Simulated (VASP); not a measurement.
Method: PBEsol GGA, VASP's PBE PAW potentials (set 64) (plane waves; VASP).

A VASP calculation is set up with these files.

File KPOINTS:
```
Automatic mesh
0
gamma
 9 9 9
```

**INCAR**
```
ALGO  =  Normal
EDIFF  =  1E-6
ENCUT  =  300
GGA  =  PS
ISIF  =  2
ISMEAR  =  -1
LASPH  =  .TRUE.
LCHARG  =  .FALSE.
LMAXMIX  =  4
LREAL  =  .FALSE.
LWAVE  =  .FALSE.
NELM  =  100
PREC  =  Accurate
SIGMA  =  0.01
SYSTEM  =  SrTe
```

### POSCAR
```
SrTe
1
    0.0000000000     3.3359940000     3.3359940000
    3.3359940000     0.0000000000     3.3359940000
    3.3359940000     3.3359940000     0.0000000000
Sr Te
1 1
Direct
  0.0000000000   0.0000000000   0.0000000000
  0.5000000000   0.5000000000   0.5000000000
```

POTCAR, in this order: Sr_sv Te (PBE.64 set). Program: vasp_std.

What VASP printed:

**OSZICAR**
```
       N       E                     dE             d eps       ncg     rms          rms(c)
DAV:   1     0.512098127576E+02    0.51210E+02   -0.51883E+03   840   0.757E+02
DAV:   2    -0.585631922209E+01   -0.57066E+02   -0.53109E+02  1048   0.166E+02
DAV:   3    -0.882753048019E+01   -0.29712E+01   -0.29570E+01  1180   0.354E+01
DAV:   4    -0.894256895197E+01   -0.11504E+00   -0.11485E+00  1248   0.680E+00
DAV:   5    -0.894484305613E+01   -0.22741E-02   -0.22740E-02  1152   0.853E-01    0.158E+01
DAV:   6    -0.883855952511E+01    0.10628E+00   -0.18505E-01  1016   0.242E+00    0.948E+00
DAV:   7    -0.883172738020E+01    0.68321E-02   -0.19799E-01  1168   0.279E+00    0.882E-01
DAV:   8    -0.882977991844E+01    0.19475E-02   -0.25527E-02  1020   0.777E-01    0.272E-01
DAV:   9    -0.882994393814E+01   -0.16402E-03   -0.88633E-04  1096   0.229E-01    0.893E-02
DAV:  10    -0.883003345121E+01   -0.89513E-04   -0.87510E-05  1104   0.663E-02    0.170E-02
DAV:  11    -0.883004414512E+01   -0.10694E-04   -0.10911E-05  1136   0.242E-02    0.224E-02
DAV:  12    -0.883004383382E+01    0.31131E-06   -0.38063E-07   724   0.431E-03
   1 F= -.88300438E+01 E0= -.88300438E+01  d E =-.237912E-16
```

### OUTCAR
```
------------------------ aborting loop because EDIFF is reached ----------------------------------------
  FORCE on cell =-STRESS in cart. coord.  units (eV):
  Direction    XX          YY          ZZ          XY          YZ          ZX
  --------------------------------------------------------------------------------------
  Total       -0.4169063     -0.4169063     -0.4169063      0.0000000      0.0000000     -0.0000000
  in kB       -8.9958720     -8.9958720     -8.9958720      0.0000000      0.0000000     -0.0000000
  external PRESSURE =      -8.9958720 kB  Pullay stress =       0.0000000 kB
  volume of cell :       74.25
      direct lattice vectors                 reciprocal lattice vectors
     0.000000000  3.335994000  3.335994000    -0.149880365  0.149880365  0.149880365
     3.335994000  0.000000000  3.335994000     0.149880365 -0.149880365  0.149880365
     3.335994000  3.335994000  0.000000000     0.149880365  0.149880365 -0.149880365
 POSITION                                       TOTAL-FORCE (eV/Angst)
 -----------------------------------------------------------------------------------
      0.00000      0.00000      0.00000         0.000000      0.000000     -0.000000
      3.33599      3.33599      3.33599         0.000000      0.000000      0.000000
 -----------------------------------------------------------------------------------
    total drift:                                0.000000      0.000000      0.000000
  FREE ENERGIE OF THE ION-ELECTRON SYSTEM (eV)
  ---------------------------------------------------
  free  energy   TOTEN  =        -8.8300438338 eV

  energy  without entropy=       -8.8300438338  energy(sigma->0) =       -8.83004383
```
(Selected blocks of OUTCAR.)

At this cut-off the stress carries a Pulay error, which pulls relaxed volumes low.

The structure is a typed SrTe crystal (Fm-3m). The cell was not relaxed at this level. The run is one of a series of settings (GGA = PS against the base run), some of them coarse on purpose.
